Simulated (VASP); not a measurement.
All values below come from PBE GGA, VASP's PBE PAW potentials (set 64) (plane waves; VASP).

A VASP calculation is set up with these files.

File KPOINTS:
```
K-points
0
gamma
7 7 7
0 0 0
```

**INCAR**
```
! general
SYSTEM=Na2S
PREC  =Accurate
ENCUT =300   ! plane-wave cut-off (eV)
LREAL =.FALSE.
LASPH =.TRUE.   ! aspherical one-centre terms

! electronic loop
EDIFF =1E-05
NELM  =100   ! most electronic steps
ALGO  =Normal   ! blocked Davidson

! smearing
ISMEAR=0
SIGMA =0.01   ! width (eV)

! functional
GGA   =PE

! ions
ISIF  =2

! output
LWAVE =.FALSE.
LCHARG=.FALSE.
```

POSCAR:
```
Na2S
1
    0.0000000000     3.2540290000     3.2540290000
    3.2540290000     0.0000000000     3.2540290000
    3.2540290000     3.2540290000     0.0000000000
Na S
2 1
Direct
  0.2500000000   0.2500000000   0.2500000000
  0.7500000000   0.7500000000   0.7500000000
  0.0000000000   0.0000000000   0.0000000000
```

POTCAR, in this order: Na_pv S (PBE.64 set). Program: vasp_std.

What VASP printed:

File OUTCAR:
```
 ion  position               nearest neighbor table
   1  0.250  0.250  0.250-
   2  0.750  0.750  0.750-
   3  0.000  0.000  0.000-
  LATTYP: Found a face centered cubic cell.
 ALAT       =     6.5080580000
 Subroutine PRICEL returns:
 Original cell was already a primitive cell.
 Subroutine GETGRP returns: Found 48 space group operations
The static configuration has the point symmetry O_h .
The dynamic configuration has the point symmetry O_h .
 Subroutine INISYM returns: Found 48 space group operations
 Subroutine IBZKPT returns following result:
 Found     20 irreducible k-points:

 Following reciprocal coordinates:
            Coordinates               Weight
  0.000000  0.000000  0.000000      1.000000
  0.142857  0.000000  0.000000      8.000000
  0.285714  0.000000  0.000000      8.000000
  0.428571  0.000000  0.000000      8.000000
  0.142857  0.142857  0.000000      6.000000
  0.285714  0.142857  0.000000     24.000000
  0.428571  0.142857  0.000000     24.000000
 -0.428571  0.142857  0.000000     24.000000
 -0.285714  0.142857  0.000000     24.000000
 -0.142857  0.142857  0.000000     12.000000
  0.285714  0.285714  0.000000      6.000000
  0.428571  0.285714  0.000000     24.000000
 -0.428571  0.285714  0.000000     24.000000
 -0.285714  0.285714  0.000000     12.000000
  0.428571  0.428571  0.000000      6.000000
 -0.428571  0.428571  0.000000     12.000000
  0.428571  0.285714  0.142857     24.000000
 -0.428571  0.285714  0.142857     48.000000
 -0.428571  0.428571  0.142857     24.000000
 -0.285714  0.428571  0.142857     24.000000
   k-points           NKPTS =     20   k-points in BZ     NKDIM =     20   number of bands    NBANDS=     14
   number of dos      NEDOS =    301   number of ions     NIONS =      3
   total plane-waves  NPLWV =  21952
   dimension x,y,z NGX =    28 NGY =   28 NGZ =   28
   dimension x,y,z NGXF=    56 NGYF=   56 NGZF=   56
   ions per type =               2   1
   PREC   = accura    normal or accurate (medium, high low for compatibility)
   ISTART =      0    job   : 0-new  1-cont  2-samecut
   ICHARG =      2    charge: 1-file 2-atom 10-const
   ISPIN  =      1    spin polarized calculation?
   LNONCOLLINEAR =      F non collinear calculations
   LSORBIT =      F    spin-orbit coupling
   INIWAV =      1    electr: 0-lowe 1-rand  2-diag
   ENCUT  =  300.0 eV  22.05 Ry    4.70 a.u.   6.50  6.50  6.50*2*pi/ulx,y,z
   NELM   =    100;   NELMIN=  2; NELMDL= -5     # of ELM steps
   EDIFF  = 0.1E-04   stopping-criterion for ELM
   LREAL  =      F    real-space projection
   NLSPLINE    = F    spline interpolate recip. space projectors
   LMAXMIX     =    2 max onsite mixed and CHGCAR
   VOSKOWN=      0    Vosko Wilk Nusair interpolation
   EDIFFG = 0.1E-03   stopping-criterion for IOM
   NSW    =      0    number of steps for IOM
   NBLOCK =      1;   KBLOCK =      1    inner block; outer block
   IBRION =     -1    ionic relax: 0-MD 1-quasi-New 2-CG
   NFREE  =      0    steps in history (QN), initial steepest desc. (CG)
   ISIF   =      2    stress and relaxation
   ISYM   =      2    0-nonsym 1-usesym 2-fastsym
   TEIN   =    0.0    initial temperature
   TEBEG  =    0.0;   TEEND  =   0.0 temperature during run
   SMASS  =  -3.00    Nose mass-parameter (am)
   PSTRESS=    0.0 pullay stress
   NELECT =      20.0000    total number of electrons
   EFERMI =   0.00;   METHOD = LEGACY
   ISMEAR =     0;   SIGMA  =   0.01  broadening in eV -4-tet -1-fermi 0-gaus
   IALGO  =     38    algorithm
   LDIAG  =      T    sub-space diagonalisation (order eigenvalues)
   IMIX   =      4    mixing-type and parameters
     AMIX     =   0.40;   BMIX     =  1.00
...
```

File OSZICAR:
```
       N       E                     dE             d eps       ncg     rms          rms(c)
DAV:   1     0.122026324003E+03    0.12203E+03   -0.83356E+03   576   0.108E+03
DAV:   2    -0.215631486708E+01   -0.12418E+03   -0.12196E+03   626   0.310E+02
DAV:   3    -0.107062908140E+02   -0.85500E+01   -0.85230E+01   686   0.867E+01
DAV:   4    -0.108145738015E+02   -0.10828E+00   -0.10824E+00   692   0.106E+01
DAV:   5    -0.108168743695E+02   -0.23006E-02   -0.23005E-02   714   0.144E+00    0.375E+00
DAV:   6    -0.100138005031E+02    0.80307E+00   -0.17651E+00   612   0.655E+00    0.304E+00
DAV:   7    -0.995996318885E+01    0.53837E-01   -0.24174E-01   644   0.247E+00    0.198E+00
DAV:   8    -0.996873991596E+01   -0.87767E-02   -0.17758E-02   584   0.126E+00    0.563E-01
DAV:   9    -0.996873187825E+01    0.80377E-05   -0.76659E-04   734   0.234E-01    0.366E-01
DAV:  10    -0.997039769177E+01   -0.16658E-02   -0.29023E-03   572   0.339E-01    0.964E-02
DAV:  11    -0.997044140521E+01   -0.43713E-04   -0.15323E-04   650   0.120E-01    0.284E-02
DAV:  12    -0.997045518809E+01   -0.13783E-04   -0.56875E-05   590   0.386E-02    0.198E-02
DAV:  13    -0.997045370487E+01    0.14832E-05   -0.71361E-06   490   0.133E-02
   1 F= -.99704537E+01 E0= -.99704537E+01  d E =-.115122E-25
```

File OUTCAR:
```
------------------------ aborting loop because EDIFF is reached ----------------------------------------
  FORCE on cell =-STRESS in cart. coord.  units (eV):
  Direction    XX          YY          ZZ          XY          YZ          ZX
  --------------------------------------------------------------------------------------
  Total        0.3164452      0.3164452      0.3164452     -0.0000000     -0.0000000      0.0000000
  in kB        7.3572388      7.3572388      7.3572388     -0.0000000     -0.0000000      0.0000000
  external PRESSURE =       7.3572388 kB  Pullay stress =       0.0000000 kB
  volume of cell :       68.91
      direct lattice vectors                 reciprocal lattice vectors
     0.000000000  3.254029000  3.254029000    -0.153655668  0.153655668  0.153655668
     3.254029000  0.000000000  3.254029000     0.153655668 -0.153655668  0.153655668
     3.254029000  3.254029000  0.000000000     0.153655668  0.153655668 -0.153655668
 POSITION                                       TOTAL-FORCE (eV/Angst)
 -----------------------------------------------------------------------------------
      1.62701      1.62701      1.62701        -0.000000      0.000000      0.000000
      4.88104      4.88104      4.88104        -0.000000      0.000000     -0.000000
      0.00000      0.00000      0.00000         0.000000     -0.000000     -0.000000
 -----------------------------------------------------------------------------------
    total drift:                                0.000000      0.000000      0.000000
  FREE ENERGIE OF THE ION-ELECTRON SYSTEM (eV)
  ---------------------------------------------------
  free  energy   TOTEN  =        -9.9704537049 eV

  energy  without entropy=       -9.9704537049  energy(sigma->0) =       -9.97045370
```
(Selected blocks of OUTCAR.)

At this cut-off the stress carries a Pulay error, which pulls relaxed volumes low.

The structure comes from a computed database's Na2S entry; how it stands against other phases isn't given here. The cell was not relaxed at this level. The run is one of a series of settings (EDIFF = 1E-05 against the base run), some of them coarse on purpose.
